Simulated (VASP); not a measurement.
Computed with PBE GGA, VASP's PBE PAW potentials (set 64) (plane waves; VASP).

VASP ran on this input.

**KPOINTS**
```
Automatic mesh
0
Gamma
7 7 7
0 0 0
```

### INCAR
```
EDIFFG=-0.01
ENCUT=400
LREAL=.FALSE.
LMAXMIX=6
PREC=Accurate
ISMEAR=0   ! Gaussian
LWAVE=.FALSE.
EDIFF=1E-6   ! SCF stop (eV)
GGA=PE   ! PBE
SIGMA=0.05
LASPH=.TRUE.   ! aspherical one-centre terms
IBRION=2   ! conjugate gradients
NSW=60   ! most ionic steps
SYSTEM=EuS
ISIF=3   ! ions, shape and volume
LCHARG=.FALSE.
NELM=100   ! most electronic steps
ALGO=Normal   ! blocked Davidson
```

File POSCAR:
```
EuS
1
    0.0000000000     2.9379275562     2.9379275562
    2.9379275562     0.0000000000     2.9379275562
    2.9379275562     2.9379275562    -0.0000000000
Eu S
1 1
Direct
  0.0000000000   0.0000000000   0.0000000000
  0.5000000000   0.5000000000   0.5000000000
```

POTCAR, in this order: Eu_2 S (PBE.64 set). Program: vasp_std.

Output of the run:

### OSZICAR
```
       N       E                     dE             d eps       ncg     rms          rms(c)
DAV:   1     0.621565724972E+02    0.62157E+02   -0.52929E+03   480   0.926E+02
DAV:   2    -0.424768834234E+01   -0.66404E+02   -0.61709E+02   672   0.267E+02
DAV:   3    -0.107831445044E+02   -0.65355E+01   -0.59273E+01   736   0.613E+01
DAV:   4    -0.109143119794E+02   -0.13117E+00   -0.13101E+00   672   0.732E+00
DAV:   5    -0.109159095537E+02   -0.15976E-02   -0.15957E-02   706   0.906E-01    0.137E+01
DAV:   6    -0.106188145417E+02    0.29710E+00   -0.89987E-01   696   0.564E+00    0.958E+00
DAV:   7    -0.106339727998E+02   -0.15158E-01   -0.17530E-01   749   0.279E+00    0.315E+00
DAV:   8    -0.106365929265E+02   -0.26201E-02   -0.24240E-02   687   0.106E+00    0.134E-01
DAV:   9    -0.106369387135E+02   -0.34579E-03   -0.74461E-04   567   0.231E-01    0.120E-01
DAV:  10    -0.106372626457E+02   -0.32393E-03   -0.48368E-04   574   0.168E-01    0.794E-02
DAV:  11    -0.106372523529E+02    0.10293E-04   -0.74162E-05   725   0.555E-02    0.220E-02
DAV:  12    -0.106372534142E+02   -0.10613E-05   -0.34414E-06   561   0.154E-02    0.105E-02
DAV:  13    -0.106372533830E+02    0.31175E-07   -0.46613E-07   389   0.756E-03
   1 F= -.10637253E+02 E0= -.10637253E+02  d E =-.106373E+02
```

OUTCAR:
```
------------------------ aborting loop because EDIFF is reached ----------------------------------------
  FORCE on cell =-STRESS in cart. coord.  units (eV):
  Direction    XX          YY          ZZ          XY          YZ          ZX
  --------------------------------------------------------------------------------------
  Total        0.0073183      0.0073183      0.0073183      0.0000000      0.0000000     -0.0000000
  in kB        0.2311882      0.2311882      0.2311882      0.0000000      0.0000000     -0.0000000
  external PRESSURE =       0.2311882 kB  Pullay stress =       0.0000000 kB
  volume of cell :       50.72
      direct lattice vectors                 reciprocal lattice vectors
     0.000000000  2.937927556  2.937927556    -0.170187995  0.170187995  0.170187995
     2.937927556  0.000000000  2.937927556     0.170187995 -0.170187995  0.170187995
     2.937927556  2.937927556  0.000000000     0.170187995  0.170187995 -0.170187995
  FREE ENERGIE OF THE ION-ELECTRON SYSTEM (eV)
  ---------------------------------------------------
  free  energy   TOTEN  =       -10.6372533830 eV

  energy  without entropy=      -10.6372533830  energy(sigma->0) =      -10.63725338

 reached required accuracy - stopping structural energy minimisation
```
(Selected blocks of OUTCAR.)

The 4f electrons are frozen in the core of the lanthanide potential, so 4f levels, which can set the real gap, and their magnetism are missing.

The compound is EuS in the rock salt structure. It was relaxed first. The start is the result of an earlier pass.
